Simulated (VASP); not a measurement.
Method: LDA (Ceperley-Alder, Perdew-Zunger), VASP's LDA PAW potentials (set 64) (plane waves; VASP 6.6.1).

VASP ran on this input.

### KPOINTS_OPT
```
k-points along high-symmetry lines
5
Line-mode
Reciprocal
  0.000000   0.000000   0.000000 ! GAMMA
  0.500000   0.500000  -0.500000 ! X

  0.500000   0.500000  -0.500000 ! X
  0.301019   0.698981  -0.301019 ! F_2

 -0.301019   0.301019   0.301019 ! SIGMA_0
  0.000000   0.000000   0.000000 ! GAMMA

  0.000000   0.000000   0.000000 ! GAMMA
  0.353533  -0.353533   0.353533 ! Y_0

  0.646467   0.353533  -0.353533 ! U_0
  0.500000   0.500000  -0.500000 ! X

  0.000000   0.000000   0.000000 ! GAMMA
  0.000000   0.500000   0.000000 ! R

  0.000000   0.500000   0.000000 ! R
  0.250000   0.250000   0.250000 ! W

  0.250000   0.250000   0.250000 ! W
  0.500000   0.000000   0.000000 ! S

  0.500000   0.000000   0.000000 ! S
  0.000000   0.000000   0.000000 ! GAMMA

  0.000000   0.000000   0.000000 ! GAMMA
  0.000000   0.000000   0.500000 ! T

  0.000000   0.000000   0.500000 ! T
  0.250000   0.250000   0.250000 ! W
```

### KPOINTS
```
K-points
0
gamma
 8 8 8
0 0 0
```

POSCAR:
```
Ni(BW)2
1
   -1.5713460000     2.2384430000     3.4783760000
    1.5713460000    -2.2384430000     3.4783760000
    1.5713460000     2.2384430000    -3.4783760000
Ni B W
1 2 2
Direct
  0.0000000000   0.0000000000   0.0000000000
  0.7038100000   0.5000000000   0.2038100000
  0.2961900000   0.5000000000   0.7961900000
  0.7005900000   0.2005900000   0.5000000000
  0.2994100000   0.7994100000   0.5000000000
```

### INCAR
```
! general
SYSTEM  = Ni(BW)2
PREC    = Accurate
ENCUT   = 400
LREAL   = .FALSE.
LASPH   = .TRUE.

! electronic loop
EDIFF   = 1E-6
NELM    = 100
ALGO    = Normal
LMAXMIX = 6

! smearing
ISMEAR  = -1
SIGMA   = 0.1

! ions
ISIF    = 2

! output
LWAVE   = .FALSE.
LCHARG  = .FALSE.
```

POTCAR, in this order: Ni B W_sv (LDA.64 set). Program: vasp_std.

Task: What will the output report for the number of irreducible k-points (NKPTS), largest plane-wave count, number of space-group operations, FFT grid (NGX, NGY, NGZ)?

Result: 
```json
{
 "number of irreducible k-points (NKPTS)": "95",
 "largest_plane_wave_count": "903",
 "number_of_space_group_operations": "8",
 "FFT grid (NGX, NGY, NGZ)": "30 × 30 × 30"
}
```

The structure comes from a computed database's NiW2B2 entry, with its cell rescaled; how it stands against other phases isn't given here. The cell was not relaxed at this level. The run is not spin-polarised, so no magnetic state was tried.
